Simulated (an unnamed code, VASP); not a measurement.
# BAs (honeycomb BAs 4 layers, AA') in two plane-wave programs, part 2 of 2

Wanted: the spread between two codes on one cell, functional and k mesh. Of the first pair: The structure shown is the start of the unnamed-code relaxation below; VASP solves that cell, so the two are compared at the walk's first step.

VASP 6.6.1 and the unnamed code.

So far: Set-up; the unnamed code: relaxation, PBE with D3(BJ); VASP: single point, PBE with D3(BJ), start cell, pair 1.

### 3. VASP: single point, PBE with D3(BJ), start cell, pair 1 (continued)

Level of this step: PBE with D3(BJ); plane waves and PAW (As, B) (VASP).

Numbers of over 12 decimals in the logs are rounded to 6 here.

Parts of OUTCAR (step 3):

```text
ion  position               nearest neighbor table
   1  0.667  0.333  0.408-   5 1.96   5 1.96   5 1.96
   2  0.333  0.667  0.469-   6 1.96   6 1.96   6 1.96
   3  0.667  0.333  0.531-   7 1.96   7 1.96   7 1.96
   4  0.333  0.667  0.592-   8 1.96   8 1.96   8 1.96
   5  0.333  0.667  0.408-   1 1.96   1 1.96   1 1.96
   6  0.667  0.333  0.469-   2 1.96   2 1.96   2 1.96
   7  0.333  0.667  0.531-   3 1.96   3 1.96   3 1.96
   8  0.667  0.333  0.592-   4 1.96   4 1.96   4 1.96

  LATTYP: Found a hexagonal cell.
 ALAT       =     3.3900000000
 C/A-ratio  =    14.4542772861

 Subroutine GETGRP returns: Found 12 space group operations
 (whereof 12 operations were pure point group operations)

The static configuration has the point symmetry D_3d.

 Found     19 irreducible k-points:

   k-points           NKPTS =     19   k-points in BZ     NKDIM =     19   number of bands    NBANDS=     24

   dimension x,y,z NGX =    24 NGY =   24 NGZ =  336
   dimension x,y,z NGXF=    48 NGYF=   48 NGZF=  672

   ENCUT  =  420.0 eV  30.87 Ry    5.56 a.u.   5.66  5.66 81.88*2*pi/ulx,y,z

   NELECT =      32.0000    total number of electrons

 k-points in reciprocal lattice and weights: Automatic mesh
   0.00000000  0.00000000  0.00000000       0.007
   0.08333333 -0.00000000  0.00000000       0.042
   0.16666667  0.00000000  0.00000000       0.042
   0.25000000  0.00000000  0.00000000       0.042
   0.33333333 -0.00000000  0.00000000       0.042
   0.41666667 -0.00000000  0.00000000       0.042
   0.50000000  0.00000000  0.00000000       0.021
   0.08333333  0.08333333  0.00000000       0.042
   0.16666667  0.08333333  0.00000000       0.083
[...]
0.33333333  0.25000000  0.00000000       0.083
   0.33333333  0.33333333  0.00000000       0.014

 dipolmoment           0.000000      0.000000     -0.000000 electrons x Angstroem

 average (electrostatic) potential at core
       1 -57.2607       2 -57.4391       3 -57.4391       4 -57.2607       5 -35.7912
       6 -35.9387       7 -35.9387       8 -35.7912

 E-fermi :  -2.1082

 k-point     1 :       0.0000    0.0000    0.0000
  band No.  band energies     occupation
    ...
     12      -4.1695      2.00000
     13      -4.1694      2.00000
     14      -4.0468      2.00000
     15      -4.0468      2.00000
     16      -3.7797      2.00000
     17      -0.2466      0.00000
     18       0.2159      0.00000
     19       0.9272      0.00000
     20       1.4296      0.00000
     21       1.4296      0.00000
    ...

 k-point     2 :       0.0833   -0.0000    0.0000
  band No.  band energies     occupation
    ...
     12      -4.6618      2.00000
     13      -4.6349      2.00000
     14      -4.3768      2.00000
     15      -4.2491      2.00000
     16      -3.6738      2.00000
     17       0.1151      0.00000
     18       0.5000      0.00000
     19       1.0417      0.00000
     20       1.2740      0.00000
     21       1.7271      0.00000
    ...

 k-point     3 :       0.1667    0.0000    0.0000
  band No.  band energies     occupation
    ...
     12      -5.1670      2.00000
     13      -5.1539      2.00000
     14      -4.8582      2.00000
     15      -4.7213      2.00000
     16      -3.3700      2.00000
     17      -0.0021      0.00000
     18       0.3624      0.00000
     19       0.7850      0.00000
     20       1.3058      0.00000
     21       1.5655      0.00000
    ...

 Edisp (eV)   -2.05757

  Total      -0.21101    -0.21101     4.22723     0.00000     0.00000     0.00000
  in kB      -0.69325    -0.69325    13.88803     0.00000     0.00000     0.00000
  external pressure =        4.17 kB  Pullay stress =        0.00 kB

  energy-cutoff  :      420.00
  volume of cell :      487.67
      direct lattice vectors                 reciprocal lattice vectors
     3.390000000  0.000000000  0.000000000     0.294985251  0.170309821  0.000000000
    -1.695000000  2.935826000  0.000000000     0.000000000  0.340619642  0.000000000
     0.000000000  0.000000000 49.000000000     0.000000000  0.000000000  0.020408163

 POSITION                                       TOTAL-FORCE (eV/Angst)
 -----------------------------------------------------------------------------------
      1.69500      0.97861     20.00000         0.000000      0.000000     -0.504663
      0.00000      1.95722     23.00000         0.000000      0.000000      0.240562
      1.69500      0.97861     26.00000        -0.000000     -0.000000     -0.240562
      0.00000      1.95722     29.00000         0.000000     -0.000000      0.504663
      0.00000      1.95722     20.00000         0.000000     -0.000000     -0.108041
      1.69500      0.97861     23.00000         0.000000     -0.000000      0.180602
      0.00000      1.95722     26.00000        -0.000000      0.000000     -0.180602
      1.69500      0.97861     29.00000        -0.000000     -0.000000      0.108041
 -----------------------------------------------------------------------------------
    total drift:                                0.000000      0.000000     -0.000000

  FREE ENERGIE OF THE ION-ELECTRON SYSTEM (eV)
  ---------------------------------------------------
  free  energy   TOTEN  =       -43.4807437658 eV

  energy  without entropy=      -43.4633587846  energy(sigma->0) =      -43.47205128

 vacuum level on the upper side and lower side of the slab         2.461         2.461

 total charge
# of ion       s       p       d       tot
------------------------------------------
    1        1.169   1.699   0.077   2.944
    2        1.172   1.689   0.084   2.944
    3        1.172   1.689   0.084   2.944
    4        1.169   1.699   0.077   2.944
    5        0.682   1.153   0.000   1.835
    6        0.684   1.154   0.000   1.838
    7        0.684   1.154   0.000   1.838
    8        0.682   1.153   0.000   1.835
--------------------------------------------------
tot          7.412  11.389   0.320  19.121

[... 3 further parts left out ...]
```

### 4. Comparison

Known differences besides the potentials themselves: the unnamed code cuts the interaction across the vacuum, VASP repeats the sheet with a dipole correction (LDIPOL); the data sets hold 72 valence electrons in the unnamed code (on its PAW soft_1 files) and 32 in VASP. Total energies have different zeros and are not compared.

Forces (eV/Å; atoms numbered as in POSCAR):

```tsv
atom	unnamed code x, y, z	VASP x, y, z
As1	0.000, 0.000, -0.506	0.000, 0.000, -0.505
As2	0.000, 0.000, 0.240	0.000, 0.000, 0.241
As3	0.000, 0.000, -0.240	0.000, 0.000, -0.241
As4	0.000, 0.000, 0.506	0.000, 0.000, 0.505
B5	0.000, 0.000, -0.106	0.000, 0.000, -0.108
B6	0.000, 0.000, 0.180	0.000, 0.000, 0.181
B7	0.000, 0.000, -0.180	0.000, 0.000, -0.181
B8	0.000, 0.000, 0.106	0.000, 0.000, 0.108
```

The forces differ by 0.8 meV/Å r.m.s., which is 0.4 % of the r.m.s. force of 0.172 eV/Å (both taken over all components). Where the cell holds vacuum, a pressure given here is an average over it and none of the material.

### 5. The unnamed code: relaxation, PBE with D3(BJ)

This run makes the geometry at which the two programs are then compared.

The structure compared here is the end of the unnamed-code relaxation.

This is the run of step 2 again, met here at its other cell.

### 6. VASP: single point, PBE with D3(BJ), relaxed cell, pair 2

The same cell, functional, mesh and smearing now go to VASP, with its own data sets.

INCAR reads:

```
SYSTEM = BAs
PREC = Accurate
ENCUT = 420
EDIFF = 1E-06
NELM = 120
ISMEAR = -1
SIGMA = 0.05
LREAL = .FALSE.
ALGO = Normal
GGA = PE
IVDW = 12
NBANDS = 24
LORBIT = 11
LWAVE = .FALSE.
LCHARG = .FALSE.
ISIF = 2
LDIPOL = .TRUE.
IDIPOL = 3
DIPOL = 0.5 0.5 0.5
LVHAR = .TRUE.
LASPH = .TRUE.
GGA_COMPAT = .FALSE.
EFERMI = MIDGAP
NELMDL = -8
KPAR = 2
```

POSCAR reads:

```
BAs
1.0
    3.3699987491      0.0000000000      0.0000000000
   -1.6849993745      2.9185045274      0.0000000000
    0.0000000000      0.0000000000     49.0000000018
As B
4 4
Direct
    0.6666666667      0.3333333333      0.3785831557
    0.3333333333      0.6666666667      0.4597410177
    0.6666666667      0.3333333333      0.5402589823
    0.3333333333      0.6666666667      0.6214168443
    0.3333333333      0.6666666667      0.3784159857
    0.6666666667      0.3333333333      0.4597235192
    0.3333333333      0.6666666667      0.5402764808
    0.6666666667      0.3333333333      0.6215840143
```

KPOINTS reads:

```
Automatic mesh
0
Gamma
12 12 1
0 0 0
```

Potentials, in the order of the species: As and B (PBE family, release 64).

Run with:

```
mpirun -np 2 vasp_std
```

Log:

```text
[... set-up lines as in an earlier step ...]
 entering main loop
       N       E                     dE             d eps       ncg     rms          rms(c)
DAV:   1     0.206571790763E+03    0.20657E+03   -0.89767E+03   928   0.791E+02
DAV:   2    -0.180036543231E+02   -0.22458E+03   -0.21390E+03  1400   0.171E+02
DAV:   3    -0.444202316083E+02   -0.26417E+02   -0.26156E+02  1184   0.686E+01
DAV:   4    -0.451766224825E+02   -0.75639E+00   -0.75364E+00  1192   0.134E+01
[...]
DAV:  24    -0.424382383982E+02   -0.39008E-05   -0.98156E-08   704   0.109E-03    0.319E-04
DAV:  25    -0.424382405823E+02   -0.21842E-05   -0.33779E-08   680   0.706E-04    0.294E-04
DAV:  26    -0.424382412329E+02   -0.65059E-06   -0.71499E-09   648   0.410E-04
   1 F= -.44047009E+02 E0= -.44046926E+02  d E =-.166253E-03
```

Parts of OUTCAR (step 6):

```text
 Edisp (eV)   -1.60877

  Total       0.79816     0.79816    -0.00407     0.00000     0.00000     0.00000
  in kB       2.65349     2.65349    -0.01353     0.00000     0.00000     0.00000
  external pressure =        1.76 kB  Pullay stress =        0.00 kB

 POSITION                                       TOTAL-FORCE (eV/Angst)
 -----------------------------------------------------------------------------------
      1.68500      0.97283     18.55057         0.000000     -0.000000     -0.001714
     -0.00000      1.94567     22.52731         0.000000      0.000000     -0.000002
      1.68500      0.97283     26.47269         0.000000     -0.000000      0.000002
     -0.00000      1.94567     30.44943         0.000000      0.000000      0.001714
     -0.00000      1.94567     18.54238         0.000000      0.000000      0.000097
      1.68500      0.97283     22.52645        -0.000000     -0.000000     -0.000372
     -0.00000      1.94567     26.47355         0.000000      0.000000      0.000372
      1.68500      0.97283     30.45762         0.000000      0.000000     -0.000097
 -----------------------------------------------------------------------------------
    total drift:                               -0.000000     -0.000000     -0.000000

  FREE ENERGIE OF THE ION-ELECTRON SYSTEM (eV)
  ---------------------------------------------------
  free  energy   TOTEN  =       -44.0470094673 eV

  energy  without entropy=      -44.0468432145  energy(sigma->0) =      -44.04692634

[... 1 part as in an earlier step ...]

[... 2 further parts left out ...]
[key lines of the parts left out:]
E-fermi :  -2.1444
```

### 7. Differences

What differs besides the data sets and the points named for the pairs above, as far as they apply: the data sets hold 72 valence electrons in the unnamed code (on its PAW soft_1 files) and 32 in VASP. Total energies have different zeros and are not compared.

The two programs side by side:

```tsv
quantity	unnamed code	VASP	difference
gap on the k mesh (eV)	0.699	0.689	+0.010
```

A gap on the mesh is an upper bound, since the band edges may lie between its points. Where the cell holds vacuum, a pressure given here is an average over it and none of the material.

### 8. What came out

| Item | Value |
| --- | --- |
| r.m.s. force difference (single point, PBE with D3(BJ), start cell, pair 1) | 0.76 meV/Å |
| difference in gap on the k mesh (single point, PBE with D3(BJ), relaxed cell, pair 2) | 0.010 eV |

**Reading.** The difference in gap on the k mesh is 0.010 eV (single point, PBE with D3(BJ), relaxed cell, pair 2), within the 0.08 eV picked in this series as the mark of a large difference. The data sets hold unlike numbers of valence electrons (72 in the unnamed code and 32 in VASP), so part of the differences may come from the potentials. How closely two codes agree says nothing of how well the functional describes the real material.

[Lines on the potential files, build, host, timing and source positions are cut from VASP's logs without a mark.]

[Logs are printed without paths, hosts, clocks, repeated set-up lines and the standing remarks that a program may print on its own settings, such as how far it seeks lower states.]

[Hosts, paths, dates, database ids (printed as entryN), source tags and the programs' standing remarks are cut or masked in the printed files.]

[VASP runs that did not converge can be left out without a line of their own.]
